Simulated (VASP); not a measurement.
A convergence study with VASP on Na (space group Im-3m): a few settings are varied, all else stays as given below, so the limit is that of these other settings.

```yaml
crystal:
  lattice:
    - [-2.14065, 2.14065, 2.14065]
    - [2.14065, -2.14065, 2.14065]
    - [2.14065, 2.14065, -2.14065]
  atoms:
    - { symbol: Na, position: [0.00000, 0.00000, 0.00000] }
```

These are PBE GGA, VASP's PBE PAW potentials (set 64) (plane waves; VASP) values and carry that method's errors. The last row used: 300 eV cut-off, 20×20×20 Γ-centred mesh, tetrahedra with Blöchl corrections, potentials Na_pv.

```json
[
 {"setting": "5×5×5 mesh", "E (eV/atom)": "-1.3216", "pressure (GPa)": "-0.53", "irreducible k-points": "10"},
 {"setting": "6×6×6 mesh", "E (eV/atom)": "…", "pressure (GPa)": "-0.51", "irreducible k-points": "16"},
 {"setting": "7×7×7 mesh", "E (eV/atom)": "…", "pressure (GPa)": "-0.50", "irreducible k-points": "20"},
 {"setting": "9×9×9 mesh", "E (eV/atom)": "-1.3081", "pressure (GPa)": "-0.50", "irreducible k-points": "35"},
 {"setting": "11×11×11 mesh", "E (eV/atom)": "-1.3082", "pressure (GPa)": "-0.50", "irreducible k-points": "56"},
 {"setting": "13×13×13 mesh", "E (eV/atom)": "-1.3082", "pressure (GPa)": "-0.50", "irreducible k-points": "84"},
 {"setting": "16×16×16 mesh", "E (eV/atom)": "-1.3088", "pressure (GPa)": "-0.51", "irreducible k-points": "145"},
 {"setting": "20×20×20 mesh", "E (eV/atom)": "-1.3087", "pressure (GPa)": "-0.50", "irreducible k-points": "256"}
]
```

Question: Some entries are withheld; supply them.

Answer: 
- 7×7×7 mesh, E (eV/atom): -1.3103
- 6×6×6 mesh, E (eV/atom): -1.3246

Left out are rungs that failed or repeat a setting and relaxations that didn't move; long series are thinned to 24 rows.

The structure is a typed Na crystal (space group no. 229). The cell was not relaxed at this level.
